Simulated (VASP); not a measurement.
```
BaGaHSi
1.0
    4.27997     0.00000     0.00000
   -2.13999     3.70657     0.00000
    0.00000     0.00000     5.25205
Ba Ga Si H
1 1 1 1
Direct
  0.00000   0.00000   0.00053
  0.66667   0.33333   0.54248
  0.33333   0.66667   0.45877
  0.66667   0.33333   0.87192
```

The numbers are results of r2SCAN meta-GGA, VASP's PBE PAW potentials (set 64) (plane waves; VASP 6.6.1), not measurements. Run with 400 eV cut-off, 7×7×5 Γ-centred mesh, tetrahedra with Blöchl corrections, potentials Ba_sv Ga_d Si H.

Unless said otherwise, spin-orbit coupling is left out, though it shifts the bands of the heavy elements here.

### Question
Give the energies of bands 10 to 17 at the high-symmetry points, in eV from the valence-band maximum.

### Answer

```json
[
 {"band": "10", "Γ": "-9.90", "M": "-7.60", "K": "-6.94", "A": "-9.02", "L": "-8.10", "H": "-7.21"},
 {"band": "11", "Γ": "-4.39", "M": "-6.73", "K": "-6.89", "A": "-5.56", "L": "-6.09", "H": "-7.19"},
 {"band": "12", "Γ": "-0.97", "M": "-3.44", "K": "-3.42", "A": "-0.12", "L": "-3.64", "H": "-3.37"},
 {"band": "13", "Γ": "-0.51", "M": "-1.42", "K": "-3.12", "A": "-0.12", "L": "-1.90", "H": "-2.64"},
 {"band": "14", "Γ": "-0.51", "M": "-0.55", "K": "-0.85", "A": "0.00", "L": "-0.88", "H": "-0.54"},
 {"band": "15", "Γ": "0.97", "M": "0.75", "K": "1.36", "A": "1.19", "L": "1.90", "H": "3.72"},
 {"band": "16", "Γ": "3.65", "M": "2.30", "K": "3.04", "A": "2.08", "L": "3.62", "H": "4.41"},
 {"band": "17", "Γ": "3.65", "M": "3.44", "K": "4.46", "A": "2.08", "L": "4.09", "H": "4.45"}
]
```

The gap is indirect, 0.75 eV, from the valence maximum at A to the conduction minimum at M.

The structure comes from a computed database's BaGaSiH entry (P3m1); how it stands against other phases isn't given here. It was relaxed first.
